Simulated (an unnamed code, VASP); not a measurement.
## One calculation of BiB2Sb, two programs

```xyz
4
Lattice="3.7932 0.0000 0.0000 0.0000 3.7932 0.0000 0.0000 0.0000 5.3646" Properties=species:S:1:pos:R:3 pbc="T T T"
Sb    0.0000    0.0000    0.0000
B     0.0000    1.8966    4.0868
B     1.8966    0.0000    1.2777
Bi    1.8966    1.8966    2.6823
```

Alike in both runs: task single point; functional HSE06; k mesh 4 × 4 × 2; no spin polarisation.

|  | VASP | unnamed code |
| --- | --- | --- |
| version | VASP 6.6.1 | unnamed code |
| potentials or method | VASP PAW PBE potentials, release 64 (Sb, B, Bi_d) | plane waves |
| plane-wave cutoff (eV) | 520 | 420 |
| occupations | gaussian, width 0.01 eV | fixed |
| valence electrons in the cell | 26 | 36 |

|  | VASP | unnamed code | unnamed code less VASP |
| --- | --- | --- | --- |
| gap on the k mesh at the Fermi level (eV) | 1.21 | 1.20 | -0.012 |
| pressure (GPa) | -1.9 | -1.5 | +0.36 |
| largest component of the traceless stress (GPa) | 0.91 | 0.88 | -0.027 |
| rms of the force components (eV/Å) | 0.001 | 0.010 | +0.0091 |

The two sets of potentials don't hold the same shells in valence. The unnamed code warned: «stress_exchange_threshold_loose».

Caveats: the k mesh is coarse (spacing up to 0.59 Å⁻¹), so the values aren't converged, least of all with exact exchange; the PAW data sets were made with another functional, which shifts forces and pressure a little (VASP); spin-orbit coupling is left out, which as a rule narrows the gap of such compounds by several tenths of an eV. A k mesh can miss the band edges.

Cost of the runs:

- unnamed code: 14 s of wall time on 4 threads (processor not recorded), started by `dft run input.yaml --threads 4 --pin off --max-ram 3686MiB --backend cpu --events-out ev --progress --plain --runs-dir out`.

Each time is that of a single run on a shared host, so it is rough. A run may also have computed things that aren't shown. The unnamed code was a development build.
